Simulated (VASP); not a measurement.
VASP runs on TaC (space group Fm-3m) share one base input (PBE GGA, plane waves, VASP's PBE PAW potentials (set 64)) and change the settings named in each case.

POSCAR:
```
TaC
1
    0.0000000000     2.2339000000     2.2339000000
    2.2339000000     0.0000000000     2.2339000000
    2.2339000000     2.2339000000     0.0000000000
Ta C
1 1
Direct
  0.0000000000   0.0000000000   0.0000000000
  0.5000000000   0.5000000000   0.5000000000
```

### INCAR
```
SYSTEM=TaC
PREC=Accurate; ENCUT=400; LREAL=.False.
LASPH=.True.
EDIFF=1E-6; NELM=100; ALGO=Normal
LMAXMIX=6
ISMEAR=0; SIGMA=0.05
GGA=PE
ISIF=2
LWAVE=.False.; LCHARG=.False.
```

**KPOINTS**
```
K-points
0
gamma
  9 9 9
```

POTCAR, in this order: Ta_pv C (PBE.64 set). Program: vasp_std.

```json
[
 {"change": "base run", "E(σ→0) (eV/atom)": "-11.0972", "pressure (GPa)": "1.58", "−TS (eV)": "-0.0017"},
 {"change": "GGA = PS", "E(σ→0) (eV/atom)": "-11.7536", "pressure (GPa)": "-6.30", "−TS (eV)": "-0.0021"},
 {"change": "GGA_COMPAT = .FALSE., LNONCOLLINEAR = .TRUE., LSORBIT = .TRUE., MAGMOM = 0.0 0.0 0.0 0.0 0.0 0.0, program vasp_ncl", "E(σ→0) (eV/atom)": "-11.4234", "pressure (GPa)": "___", "−TS (eV)": "___"},
 {"change": "KPOINTS 2×2×2 Γ-centred mesh", "E(σ→0) (eV/atom)": "-10.3750", "pressure (GPa)": "11.74", "−TS (eV)": "-0.0096"}
]
```

Q: What belongs in the gaps?

A: 
- GGA_COMPAT = .FALSE., LNONCOLLINEAR = .TRUE., LSORBIT = .TRUE., MAGMOM = 0.0 0.0 0.0 0.0 0.0 0.0, program vasp_ncl, pressure (GPa): 1.93
- GGA_COMPAT = .FALSE., LNONCOLLINEAR = .TRUE., LSORBIT = .TRUE., MAGMOM = 0.0 0.0 0.0 0.0 0.0 0.0, program vasp_ncl, −TS (eV): -0.0022

Energies of different potentials or functionals have different zeros.  Unless said otherwise, spin-orbit coupling is left out, though it shifts the bands of the heavy elements here. At 400 eV the pressure can carry a Pulay error.

Left out are runs that ran out of time, are held back, or changed the cell or the kind of run, fixed moments of cells without a moment, rows past the twelfth, gaps on odd meshes, pressures of charged cells and columns that move by less than the noise.

The structure comes from a computed database's TaC entry (Fm-3m); how it stands against other phases isn't given here. The cell was not relaxed at this level.
